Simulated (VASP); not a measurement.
# Cu5C2 in VASP: notebook

Aim: see how the results for Cu5C2 move with the level of theory and the settings. Levels: LDA, PBE, PBE+D3(BJ), PBE+D4, PBE+TS. Tasks: single point.

All numbers are computed with VASP 6.6.1; they aren't measurements. Logs are shortened: lines on timing, memory, paths and dates and some standing lists are left out, and cuts for length are marked.

## Step 1: The slab as given

The cell holds a slab with vacuum, 7 atoms: a = 2.556 Å, b = 2.556 Å, c = 24.748 Å, α = 90.00°, β = 90.00°, γ = 120.00°.

The cell was built by a generator and needn't be a form met in nature.

## Step 2: Single point, LDA

Contents of INCAR:

```
SYSTEM = Cu5C2
ALGO = Normal
EDIFF = 1E-6
ENCUT = 520
GGA = CA
ISIF = 2
ISMEAR = -1
LASPH = .True.
LCHARG = .False.
LREAL = .False.
LWAVE = .False.
NBANDS = 40
NELM = 80
PREC = Accurate
SIGMA = 0.05
```

Contents of KPOINTS:

```
k-points
0
Gamma
  12 12 1
  0 0 0
```

Contents of POSCAR:

```
Cu5C2
1.0
    2.5560000000      0.0000000000      0.0000000000
   -1.2780000000      2.2135609321      0.0000000000
    0.0000000000      0.0000000000     24.7480000000
Cu C
5 2
Direct
    0.0000000000      0.0000000000      0.2626474867
    0.3333333333      0.6666666667      0.3469775335
    0.6666666667      0.3333333333      0.4313075804
    0.0000000000      0.0000000000      0.5156376273
    0.3333333333      0.6666666667      0.5999676742
    0.3333333333      0.6666666667      0.7373525133
    0.6666666667      0.3333333333      0.7373525133
```

Potentials or basis: VASP PAW LDA potentials, release 64 (Cu, C).

The run is started by

```console
> cat potpaw_LDA.64/Cu/POTCAR potpaw_LDA.64/C/POTCAR > POTCAR
> mpirun -np 1 vasp_std > vasp.out
```

OUTCAR:

```text
SYSTEM = Cu5C2
   EDIFF = 1E-6
   ENCUT = 520
   GGA = CA
   ISIF = 2
   ISMEAR = -1
   LASPH = .True.
   LREAL = .False.
   NELM = 80
   PREC = Accurate

 ion  position               nearest neighbor table
   1  0.000  0.000  0.263-   2 2.56   2 2.56   2 2.56
   2  0.333  0.667  0.347-   1 2.56   1 2.56   1 2.56   3 2.56   3 2.56   3 2.56
   3  0.667  0.333  0.431-   2 2.56   4 2.56   2 2.56   4 2.56   4 2.56   2 2.56
   4  0.000  0.000  0.516-   3 2.56   5 2.56   3 2.56   5 2.56   3 2.56   5 2.56
   5  0.333  0.667  0.600-   4 2.56   4 2.56   4 2.56
   6  0.333  0.667  0.737-   7 1.48   7 1.48   7 1.48
   7  0.667  0.333  0.737-   6 1.48   6 1.48   6 1.48

  LATTYP: Found a hexagonal cell.
 ALAT       =     2.5560000000
 C/A-ratio  =     9.6823161189

  Lattice vectors:

 A1 = (   2.5560000000,   0.0000000000,   0.0000000000)
 A2 = (  -1.2780000000,   2.2135609321,   0.0000000000)
 A3 = (   0.0000000000,   0.0000000000,  24.7480000000)

Analysis of symmetry for initial positions (statically):
=====================================================================
 Subroutine PRICEL returns:
 Original cell was already a primitive cell.

 Routine SETGRP: Setting up the symmetry group for a
 hexagonal supercell.

 Subroutine GETGRP returns: Found  6 space group operations
 (whereof  6 operations were pure point group operations)
 out of a pool of 24 trial point group operations.

The static configuration has the point symmetry C_3v.

Analysis of symmetry for dynamics (positions and initial velocities):
=====================================================================
 Subroutine PRICEL returns:
 Original cell was already a primitive cell.

 Routine SETGRP: Setting up the symmetry group for a
 hexagonal supercell.

 Subroutine GETGRP returns: Found  6 space group operations
 (whereof  6 operations were pure point group operations)
 out of a pool of 24 trial point group operations.

The dynamic configuration has the point symmetry C_3v.

 Subroutine INISYM returns: Found  6 space group operations
 (whereof  6 operations are pure point group operations),
 and found     1 'primitive' translations

----------------------------------------------------------------------------------------

                                     Primitive cell

  volume of cell :     140.0208

  direct lattice vectors                    reciprocal lattice vectors
     2.556000000  0.000000000  0.000000000     0.391236307  0.225880387  0.000000000
[... 95 lines left out ...]
   NFREE  =      0    steps in history (QN), initial steepest desc. (CG)
   ISIF   =      2    stress and relaxation
   ISYM   =      2    0-nonsym 1-usesym 2-fastsym
   POTIM  = 0.5000    time-step for ionic-motion
   TEBEG  =    0.0;   TEEND  =   0.0 temperature during run
   PSTRESS=    0.0 pullay stress
   NELECT =      63.0000    total number of electrons
   NUPDOWN=      -1.0000    fix difference up-down
   EMIN   =  10.00;   EMAX   =-10.00  energy-range for DOS
   EFERMI =   0.00;   METHOD = LEGACY
   ISMEAR =    -1;   SIGMA  =   0.05  broadening in eV -4-tet -1-fermi 0-gaus
   EFERMI_NEDOS =   21; number of points for ismear=-14 and -15
   IALGO  =     38    algorithm
   IMIX   =      4    mixing-type and parameters
     AMIX     =   0.40;   BMIX     =  1.00
     AMIX_MAG =   1.60;   BMIX_MAG =  1.00
  volume/ion in A,a.u.               =      20.00       134.99
  Fermi-wavevector in a.u.,A,eV,Ry     =   1.254462  2.370590 21.411149  1.573675
  Thomas-Fermi vector in A             =   2.388266
   LORBIT       =      0    0 simple, 1 ext, 2 COOP (PROOUT), +10 PAW based schemes
   GGA     = CA    functional components
   LHFCALC =     F    Hartree Fock is set to
   AEXX    =    0.0000 exact exchange contribution
   IVDW    =     0    specifies the selected vdW correction
   LEPSILON=     F    determine dielectric tensor
   LRPA    =     F    only Hartree local field effects (RPA)
 non-spin polarized calculation
  energy-cutoff  :      520.00
  volume of cell :      140.02
 maximum number of plane-waves:      3801
 NGX is ok and might be reduce to    20
   NGX =  9   NGY =  9   NGZ = 93

 number of electron      63.0000006 magnetization

 Free energy of the ion-electron system (eV)
  ---------------------------------------------------
  ext. energy  EPLUGINS =         0.00000000
  ---------------------------------------------------
  free energy    TOTEN  =       -42.08526375 eV

  energy without entropy =      -42.06804467  energy(sigma->0) =      -42.07665421

 E-fermi :   1.4454     XC(G=0):  -7.6513

 val. band max:        1.3981620827   @ k =   0.1667   0.1667   0.0000
 cond. band min:       1.4765112644   @ k =   0.2500   0.0833   0.0000
 fundamental gap:      0.0783491817
 Fermi energy:         1.4453971685

 k-point     1 :       0.0000    0.0000    0.0000
  band No.  band energies     occupation
      1     -17.0419      2.00000
      2      -7.5331      2.00000
      3      -6.7043      2.00000
      4      -5.7308      2.00000
      5      -5.2581      2.00000
      6      -4.1114      2.00000
[... 806 lines left out ...]
     39       7.4346      0.00000
     40       8.0812      0.00000

------------------------ aborting loop because EDIFF is reached ----------------------------------------

  FORCE on cell =-STRESS in cart. coord.  units (eV):
  Direction    XX          YY          ZZ          XY          YZ          ZX
  --------------------------------------------------------------------------------------
  -------------------------------------------------------------------------------------
  Total      -10.8142088    -10.8142088     -4.4842537      0.0000000      0.0000000      0.0000000
  in kB     -123.7407927   -123.7407927    -51.3107443      0.0000000      0.0000000      0.0000000
  external PRESSURE =     -99.5974433 kB  Pullay stress =       0.0000000 kB

 VOLUME and BASIS-vectors are now :
 -----------------------------------------------------------------------------
  energy-cutoff  :      520.00
  volume of cell :      140.02
      direct lattice vectors                 reciprocal lattice vectors
     2.556000000  0.000000000  0.000000000     0.391236307  0.225880387  0.000000000
    -1.278000000  2.213560932  0.000000000     0.000000000  0.451760774  0.000000000
     0.000000000  0.000000000 24.748000000     0.000000000  0.000000000  0.040407306

 POSITION                                       TOTAL-FORCE (eV/Angst)
 -----------------------------------------------------------------------------------
      0.00000      0.00000      6.50000        -0.000000      0.000000      0.493061
     -0.00000      1.47571      8.58700         0.000000     -0.000000      0.014830
      1.27800      0.73785     10.67400        -0.000000      0.000000      0.002009
      0.00000      0.00000     12.76100        -0.000000      0.000000     -0.004226
     -0.00000      1.47571     14.84800         0.000000      0.000000     -0.439288
     -0.00000      1.47571     18.24800        -0.000000     -0.000000     -0.045949
      1.27800      0.73785     18.24800         0.000000      0.000000     -0.020437
 -----------------------------------------------------------------------------------
    total drift:                                0.000000      0.000000      0.000555

  FREE ENERGIE OF THE ION-ELECTRON SYSTEM (eV)
  ---------------------------------------------------
  free  energy   TOTEN  =       -42.0852637509 eV

  energy  without entropy=      -42.0680446664  energy(sigma->0) =      -42.07665421
```

stdout:

```text
POSCAR found type information on POSCAR CuC
 POSCAR found :  2 types and       7 ions
 scaLAPACK will be used
 LDA part: xc-table for (Slater(with rela. corr.)+CA(PZ))
 , standard interpolation
 POSCAR, INCAR and KPOINTS ok, starting setup
 FFT: planning ... GRIDC
 FFT: planning ... GRID_SOFT
 FFT: planning ... GRID
 WAVECAR not read
 entering main loop
```

It took 1.7 min on 1 thread of Intel Xeon 6975P-C (Granite Rapids), shared host; peak memory 0.26 GiB.

Results:

- Free energy: -42.0853 eV
- Largest force: 0.493 eV/Å
- Band gap on the k mesh: none (metal or under the smearing width)

Forces on the atoms (eV/Å):
```
Cu   0.000  0.000  0.493
Cu   0.000  0.000  0.015
Cu   0.000  0.000  0.002
Cu   0.000  0.000 -0.004
Cu   0.000  0.000 -0.439
C    0.000  0.000 -0.046
C    0.000  0.000 -0.020
```

Levels at points of the mesh, in eV from the Fermi level:
```
           k point  band 28  band 29  band 30  band 31  band 32  band 33  band 34  band 35  band 36  band 37
(0.00, 0.00, 0.00)    -1.91    -1.91    -1.71    -1.71    -1.60    -1.60    -0.90    -0.17     4.16     4.62
(0.50, 0.00, 0.00)    -1.38    -1.37    -0.32     0.51     1.06     1.34     1.54     1.74     4.15     4.94
```

## Step 3: Single point, PBE

INCAR: that of step 2 with these lines changed.

```diff
@@ -4,3 +4,3 @@
 ENCUT = 520
-GGA = CA
+GGA = PE
 ISIF = 2
```

KPOINTS is that of step 2.

POSCAR is that of step 2.

Potentials or basis: VASP PAW PBE potentials, release 64 (Cu, C).

The run is started by

```console
> cat potpaw_PBE.64/Cu/POTCAR potpaw_PBE.64/C/POTCAR > POTCAR
> mpirun -np 1 vasp_std > vasp.out
```

OUTCAR:

```text
SYSTEM = Cu5C2
   EDIFF = 1E-6
   ENCUT = 520
   GGA = PE
   ISIF = 2
   ISMEAR = -1
   LASPH = .True.
   LREAL = .False.
   NELM = 80
   PREC = Accurate

 ion  position               nearest neighbor table
   1  0.000  0.000  0.263-   2 2.56   2 2.56   2 2.56
   2  0.333  0.667  0.347-   1 2.56   1 2.56   1 2.56   3 2.56   3 2.56   3 2.56
   3  0.667  0.333  0.431-   2 2.56   4 2.56   2 2.56   4 2.56   4 2.56   2 2.56
   4  0.000  0.000  0.516-   3 2.56   5 2.56   3 2.56   5 2.56   3 2.56   5 2.56
   5  0.333  0.667  0.600-   4 2.56   4 2.56   4 2.56
   6  0.333  0.667  0.737-   7 1.48   7 1.48   7 1.48
   7  0.667  0.333  0.737-   6 1.48   6 1.48   6 1.48

  LATTYP: Found a hexagonal cell.
 ALAT       =     2.5560000000
 C/A-ratio  =     9.6823161189

  Lattice vectors:

 A1 = (   2.5560000000,   0.0000000000,   0.0000000000)
 A2 = (  -1.2780000000,   2.2135609321,   0.0000000000)
 A3 = (   0.0000000000,   0.0000000000,  24.7480000000)

Analysis of symmetry for initial positions (statically):
=====================================================================
 Subroutine PRICEL returns:
[... 181 lines left out ...]
 Fermi energy:         1.7279039788

 k-point     1 :       0.0000    0.0000    0.0000
  band No.  band energies     occupation
      1     -16.9935      2.00000
      2      -7.2669      2.00000
      3      -6.4344      2.00000
      4      -5.4418      2.00000
      5      -4.9839      2.00000
      6      -3.8207      2.00000
[... 806 lines left out ...]
     39       7.7178      0.00000
     40       8.3575      0.00000

------------------------ aborting loop because EDIFF is reached ----------------------------------------

  FORCE on cell =-STRESS in cart. coord.  units (eV):
  Direction    XX          YY          ZZ          XY          YZ          ZX
  --------------------------------------------------------------------------------------
  -------------------------------------------------------------------------------------
  Total       -4.5629240     -4.5629240      0.0051214      0.0000000      0.0000000      0.0000000
  in kB      -52.2109235    -52.2109235      0.0586013      0.0000000      0.0000000      0.0000000
  external PRESSURE =     -34.7877486 kB  Pullay stress =       0.0000000 kB

 VOLUME and BASIS-vectors are now :
 -----------------------------------------------------------------------------
  energy-cutoff  :      520.00
  volume of cell :      140.02
      direct lattice vectors                 reciprocal lattice vectors
     2.556000000  0.000000000  0.000000000     0.391236307  0.225880387  0.000000000
    -1.278000000  2.213560932  0.000000000     0.000000000  0.451760774  0.000000000
     0.000000000  0.000000000 24.748000000     0.000000000  0.000000000  0.040407306

 POSITION                                       TOTAL-FORCE (eV/Angst)
 -----------------------------------------------------------------------------------
      0.00000      0.00000      6.50000        -0.000000     -0.000000      0.001045
     -0.00000      1.47571      8.58700         0.000000     -0.000000      0.009286
      1.27800      0.73785     10.67400         0.000000     -0.000000      0.003084
      0.00000      0.00000     12.76100        -0.000000     -0.000000      0.002223
     -0.00000      1.47571     14.84800        -0.000000      0.000000     -0.053748
     -0.00000      1.47571     18.24800        -0.000000     -0.000000      0.009182
      1.27800      0.73785     18.24800        -0.000000     -0.000000      0.028928
 -----------------------------------------------------------------------------------
    total drift:                                0.000002     -0.000001      0.000442

  FREE ENERGIE OF THE ION-ELECTRON SYSTEM (eV)
  ---------------------------------------------------
  free  energy   TOTEN  =       -35.9894276979 eV

  energy  without entropy=      -35.9726919743  energy(sigma->0) =      -35.98105984
```

stdout:

```text
POSCAR found type information on POSCAR CuC
 POSCAR found :  2 types and       7 ions
 scaLAPACK will be used
 LDA part: xc-table for (Slater+PW92), standard interpolation
 POSCAR, INCAR and KPOINTS ok, starting setup
 FFT: planning ... GRIDC
 FFT: planning ... GRID_SOFT
 FFT: planning ... GRID
 WAVECAR not read
 entering main loop
```

It took 1.8 min on 1 thread of Intel Xeon 6975P-C (Granite Rapids), shared host; peak memory 0.29 GiB.

Results:

| Property | Result |
| --- | --- |
| Free energy | -35.9894 eV |
| Largest force | 0.054 eV/Å |
| Band gap on the k mesh | none (metal or under the smearing width) |

Forces on the atoms (eV/Å):
```
Cu   0.000  0.000  0.001
Cu   0.000  0.000  0.009
Cu   0.000  0.000  0.003
Cu   0.000  0.000  0.002
Cu   0.000  0.000 -0.054
C    0.000  0.000  0.009
C    0.000  0.000  0.029
```

[end of part 1 of 2]
